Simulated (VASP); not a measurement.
Data:

```yaml
crystal:
  lattice:
    - [5.96881, 0.00000, 0.00000]
    - [0.00000, 5.96881, 0.00000]
    - [0.00000, 0.00000, 5.96881]
  atoms:
    - { symbol: As, position: [0.61700, 0.88300, 0.11700] }
    - { symbol: As, position: [0.11700, 0.61700, 0.88300] }
    - { symbol: As, position: [0.61700, 0.61700, 0.61700] }
    - { symbol: As, position: [0.38300, 0.38300, 0.38300] }
    - { symbol: As, position: [0.88300, 0.11700, 0.61700] }
    - { symbol: As, position: [0.88300, 0.38300, 0.11700] }
    - { symbol: As, position: [0.11700, 0.88300, 0.38300] }
    - { symbol: As, position: [0.38300, 0.11700, 0.88300] }
    - { symbol: Pt, position: [0.00000, 0.50000, 0.50000] }
    - { symbol: Pt, position: [0.50000, 0.00000, 0.50000] }
    - { symbol: Pt, position: [0.00000, 0.00000, 0.00000] }
    - { symbol: Pt, position: [0.50000, 0.50000, 0.00000] }
```

Method: PBE GGA, VASP's PBE PAW potentials (set 64) (plane waves; VASP). Settings: 300 eV cut-off, 5×5×5 Γ-centred mesh, Fermi-Dirac smearing of 0.010 eV, potentials As Pt.

At this cut-off the stress carries a Pulay error, which pulls relaxed volumes low.

**Question.** Give the stress tensor in GPa (positive for a compressed cell).

**Answer.** 
```
6.66  0.00  0.00
0.00  6.66  0.00
0.00  0.00  6.66
```
The pressure is its mean diagonal, 6.66 GPa.

The structure is a typed PtAs2 crystal. The cell was not relaxed at this level.
